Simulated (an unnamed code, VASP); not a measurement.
## One calculation of NaNbTe, two programs

The input INCAR:

```
SYSTEM = NaNbTe
PREC = Accurate
ENCUT = 520
EDIFF = 1E-7
ISMEAR = -1
SIGMA = 0.1
LREAL = .FALSE.
LASPH = .TRUE.
NELM = 60
ALGO = Fast
ISIF = 2
LWAVE = .FALSE.
LCHARG = .FALSE.
GGA = PS
NBANDS = 35
```

The input KPOINTS:

```
Automatic mesh
0
G
  9 9 4
  0 0 0
```

File POSCAR:

```
NaNbTe
1.0
    4.5555343200      0.0000000000      0.0000000000
   -2.2777671600      3.9452102600      0.0000000000
    0.0000000000      0.0000000000      8.4617035000
Te Nb Na
2 2 2
Direct
    0.3333000000      0.6667000000      0.7500000000
    0.6666000000      0.3333000000      0.2500000000
    0.3333000000      0.6667000000      0.2500000000
    0.6666000000      0.3333000000      0.7500000000
    0.0000000000      0.0000000000      0.0000000000
    0.0000000000      0.0000000000      0.5000000000
```

Input for the unnamed code:

```yaml
crystal:
  lattice:
    - [4.55553432, 0.0, 0.0]
    - [-2.27776716, 3.94521026, 0.0]
    - [0.0, 0.0, 8.4617035]
  atoms:
    - { symbol: Te, position: [0.3333, 0.6667, 0.75] }
    - { symbol: Te, position: [0.6666, 0.3333, 0.25] }
    - { symbol: Nb, position: [0.3333, 0.6667, 0.25] }
    - { symbol: Nb, position: [0.6666, 0.3333, 0.75] }
    - { symbol: Na, position: [0.0, 0.0, 0.0] }
    - { symbol: Na, position: [0.0, 0.0, 0.5] }
  symmetry: { tolerance: 0.0003 }
kpoints:
  mp_grid: { grid: [9, 9, 4], shift: [0, 0, 0] }
  band_path:
    path:
      - [0.0, 0.0, 0.0]
      - [0.49999991, 1.1e-07, 0.0]
      - [0.33333328, 0.33333351, 0.0]
      - [0.0, 0.0, 0.0]
      - [0.0, 0.0, 0.5]
      - [0.49999991, 1.1e-07, 0.5]
      - [0.33333328, 0.33333351, 0.5]
      - [0.0, 0.0, 0.5]
      - [0.49999991, 1.1e-07, 0.5]
      - [0.49999991, 1.1e-07, 0.0]
      - [0.33333328, 0.33333351, 0.5]
    npoints: 6
magnetization:
  spin_polarized: false
scf:
  occupations: { method: fermi_dirac }
  lower_state_search: "off"
  max_iter: 200
hamiltonian:
  pseudopotentials: { kind: paw }
  xc: pbesol
basis:
  ecutwfc: 420
  fft_grid_basis: typed
output:
  forces: true
  stress: true
  eigenvalues: true
  bader: true
  populations: true
  elf: true
  write_potential: true
  volumetric_format: npy
  dos:
    e_range: [-12, 8]
    de: 0.05
    projected: { site_lists: { Na: [Na], Nb: [Nb], Te: [Te] } }
checkpoint:
  read: saved_state
```

The cell was built by a generator and needn't be a form met in nature.

Alike in both runs: task single point; functional PBEsol; k mesh 9 × 9 × 4; no spin polarisation.

|  | VASP | unnamed code |
| --- | --- | --- |
| version | VASP 6.6.1 | unnamed code |
| potentials or method | VASP PAW PBE potentials, release 64 (Te, Nb_sv, Na_pv) | PAW plane waves |
| plane-wave cutoff (eV) | 520 | 420 |
| occupations | fermi-dirac, width 0.1 eV | fermi-dirac |
| valence electrons in the cell | 52 | 76 |

VASP gave:

- pressure (GPa): 3.1
- largest component of the traceless stress (GPa): 4.44
- rms of the force components (eV/Å): 0.004

Task: What did the unnamed code give for the same quantities?

Result: Pressure (GPa): 3.2; largest component of the traceless stress (GPa): 4.46; rms of the force components (eV/Å): 0.000.

Atom by atom the forces differ by 0.004 eV/Å (rms over components). The two sets of potentials don't hold the same shells in valence. The unnamed code warned: «structure_snapped_to_symmetry».

Caveats: the PAW data sets were made with another functional, which shifts forces and pressure a little (VASP). The runs have no spin-orbit coupling, so splittings on Te are missing.
